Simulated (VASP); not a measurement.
Input:

```
PbO
1.0
    3.98972     0.00000     0.00000
    0.00000     3.98972     0.00000
    0.00000     0.00000     5.03190
Pb O
2 2
Direct
  0.50000   0.00000   0.76430
  0.00000   0.50000   0.23570
  0.50000   0.50000   0.00000
  0.00000   0.00000   0.00000
```

All values below come from PBEsol GGA, VASP's PBE PAW potentials (set 64) (plane waves; VASP). Run with 600 eV cut-off, 8×8×6 Γ-centred mesh, Gaussian smearing of 0.050 eV, potentials Pb_d O.

Without a dispersion term in the relaxation, distances and binding between the weakly bound layers, chains or molecules are unreliable, and so is what depends on them. Unless said otherwise, spin-orbit coupling is left out, though it shifts the bands of the heavy elements here.

Each row applies one change to this cell, which was relaxed at other settings and keeps the small stress of the first row; at a fixed cut-off the stress holds a Pulay part, so it need not integrate to ΔE exactly. Stress is in GPa, positive when the cell is compressed; gaps are those on the k-mesh, and 0.00 means metallic.

```tsv
change	ΔE (meV/atom)	σxx	σyy	σzz	largest shear component, with its sign (GPa)	largest force (eV/Å)	gap (eV)
none	0.0	-0.03	-0.03	0.00	0.00	0.015	1.19
isotropic strain of +0.5 % with the ions relaxed	0.2	-0.71	-0.71	-0.17	0.00	0.001	1.27
isotropic strain of -0.5 % with the ions relaxed	0.9	0.81	0.81	0.33	0.00	0.003	1.12
isotropic strain of +1.0 % with the ions relaxed	1.3	-1.36	-1.36	-0.34	0.00	0.002	1.35
isotropic strain of -1.0 % with the ions relaxed	3.0	1.64	1.64	0.62	0.00	0.001	1.03
isotropic strain of +1.5 % with the ions relaxed	3.5	-1.98	-1.98	-0.51	0.00	0.001	1.42
isotropic strain of -1.5 % with the ions relaxed	6.4	2.55	2.55	0.96	0.00	0.002	0.94
isotropic strain of +2.0 % with the ions relaxed	6.5	-2.54	-2.54	-0.65	0.00	0.002	1.49
isotropic strain of -2.0 % with the ions relaxed	11.0	3.53	3.53	1.34	0.00	0.002	0.85
isotropic strain of +2.5 % with the ions relaxed	[?]	[?]	[?]	[?]	[?]	[?]	[?]
isotropic strain of -2.5 % with the ions relaxed	[?]	[?]	[?]	[?]	[?]	[?]	[?]
isotropic strain of +3.0 % with the ions relaxed	14.9	-3.56	-3.56	-0.88	0.00	0.004	1.53
isotropic strain of -3.0 % with the ions relaxed	24.7	5.72	5.72	2.24	0.00	0.001	0.65
```

Q: What belongs in the gaps?

A: 
- isotropic strain of +2.5 % with the ions relaxed, ΔE (meV/atom): 10.3
- isotropic strain of +2.5 % with the ions relaxed, σxx: -3.08
- isotropic strain of +2.5 % with the ions relaxed, σyy: -3.08
- isotropic strain of +2.5 % with the ions relaxed, σzz: -0.79
- isotropic strain of +2.5 % with the ions relaxed, largest shear component, with its sign (GPa): 0.00
- isotropic strain of +2.5 % with the ions relaxed, largest force (eV/Å): 0.005
- isotropic strain of +2.5 % with the ions relaxed, gap (eV): 1.56
- isotropic strain of -2.5 % with the ions relaxed, ΔE (meV/atom): 17.1
- isotropic strain of -2.5 % with the ions relaxed, σxx: 4.58
- isotropic strain of -2.5 % with the ions relaxed, σyy: 4.58
- isotropic strain of -2.5 % with the ions relaxed, σzz: 1.76
- isotropic strain of -2.5 % with the ions relaxed, largest shear component, with its sign (GPa): 0.00
- isotropic strain of -2.5 % with the ions relaxed, largest force (eV/Å): 0.001
- isotropic strain of -2.5 % with the ions relaxed, gap (eV): 0.75

Failed runs are left out, and for metals the shear rows, which the mesh's noise covers.

The compound is PbO in the litharge structure.
